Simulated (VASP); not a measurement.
Level of theory: PBE GGA with D3 dispersion (Becke-Johnson damping), VASP's PBE PAW potentials (set 64) (plane waves; VASP).

Input for VASP

INCAR:
```
! general
SYSTEM =PtSe2, 2 layers
PREC   =Normal
ENCUT  =400
LREAL  =.FALSE.   ! projection in real space or not
LASPH  =.TRUE.
SYMPREC=1E-4

! electronic loop
EDIFF  =1E-6   ! SCF stop (eV)
NELM   =100
NELMIN =4
ALGO   =Normal
LMAXMIX=6   ! l cut-off of mixed one-centre charges

! smearing
ISMEAR =0   ! Gaussian
SIGMA  =0.05

! functional
GGA    =PE   ! PBE
IVDW   =12

! output
LWAVE  =.TRUE.
LCHARG =.FALSE.
LORBIT =11   ! lm-projected
LVHAR  =.TRUE.
```

### POSCAR
```
PtSe2, 2 layers
3.7333240
  0.9999998844   0.0000000000   0.0000000000
 -0.4999999422   0.8660253700   0.0000000000
  0.0000000000   0.0000000000   6.3291247059
Se Pt
4 2
Cartesian
  0.5000004422   0.2886748347   2.1343363011
 -0.0000005000   0.5773505353   2.8356966738
  0.5000004422   0.2886748347   3.4934280322
 -0.0000005000   0.5773505353   4.1947884048
  0.9999998844   0.0000000000   2.4888059493
  0.0000000000   0.0000000000   3.8403187567
```

KPOINTS:
```
Regular mesh
0
Gamma
12 12 1
0 0 0
```

POTCAR, in this order: Se Pt (PBE.64 set). Program: vasp_std. Read from the step before: WAVECAR.

### Question
Predict the energy per atom (σ→0), dispersion energy.

### Answer

The energy per atom (σ→0) is -5.133 eV/atom and the dispersion energy is -2.284 eV.

**OSZICAR**
```
       N       E                     dE             d eps       ncg     rms          rms(c)
DAV:   1    -0.285121391245E+02   -0.28512E+02   -0.85637E-04  1072   0.329E-01    0.232E-02
DAV:   2    -0.285120968313E+02    0.42293E-04   -0.43403E-04  1196   0.112E-01    0.139E-02
DAV:   3    -0.285120894438E+02    0.73875E-05   -0.40825E-05  1080   0.400E-02    0.303E-03
DAV:   4    -0.285120900050E+02   -0.56122E-06   -0.57491E-06   974   0.144E-02
   1 F= -.30796527E+02 E0= -.30796527E+02  d E =-.349201E-06
```

The cell is a sheet with vacuum, built from PtSe2 (1T layered).
